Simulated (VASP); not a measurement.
VASP input:

File KPOINTS:
```
K-points
0
Gamma
  10 10 10
```

INCAR:
```
SYSTEM = Sn
PREC = Accurate; ENCUT = 480; LREAL = F
LASPH = T
EDIFF = 1E-7; NELM = 100; ALGO = Normal
LMAXMIX = 4
ISMEAR = 1; SIGMA = 0.1
GGA = PS
ISIF = 2
LWAVE = F; LCHARG = F
```

### POSCAR
```
Sn
1.0
  0.0000000000   3.2689568387   3.2689568387
  3.2689568387   0.0000000000   3.2689568387
  3.2689568387   3.2689568387   0.0000000000
Sn
2
Cart
  0.0000000000   0.0000000000   0.0000000000
  1.6344784193   1.6344784193   1.6344784193
```

POTCAR, in this order: Sn_d (PBE.64 set). Program: vasp_std.

Problem. Translate this PBEsol calculation to Quantum ESPRESSO's pw.x.

Solution. One equivalent input (not run):
```
&CONTROL
  calculation = 'scf'
  pseudo_dir = './pseudo'
  outdir = './out'
  tprnfor = .true.
  tstress = .true.
/
&SYSTEM
  ibrav = 0
  nat = 2
  ntyp = 1
  ecutwfc = 72
  occupations = 'smearing'
  smearing = 'methfessel-paxton'
  degauss = 0.00735
  input_dft = 'pbesol'
/
&ELECTRONS
  conv_thr = 7.3e-09
  electron_maxstep = 100
/
ATOMIC_SPECIES
  Sn 118.710 Sn.upf
CELL_PARAMETERS angstrom
     0.0000000    3.2689568    3.2689568
     3.2689568    0.0000000    3.2689568
     3.2689568    3.2689568    0.0000000
ATOMIC_POSITIONS crystal
  Sn   0.0000000  0.0000000  0.0000000
  Sn   0.2500000  0.2500000  0.2500000
K_POINTS automatic
  10 10 10 0 0 0
```
The two are equivalent in intent, not identical: the potentials are each code's own (VASP's PAW set, PseudoDojo norm-conserving files in pw.x), so ENCUT and ecutwfc are chosen apart and not converted; conv_thr bounds pw.x's estimated SCF error, while EDIFF bounds the energy change between steps.

The compound is Sn in the diamond structure, grey tin, stable below 13 °C. It was relaxed first.
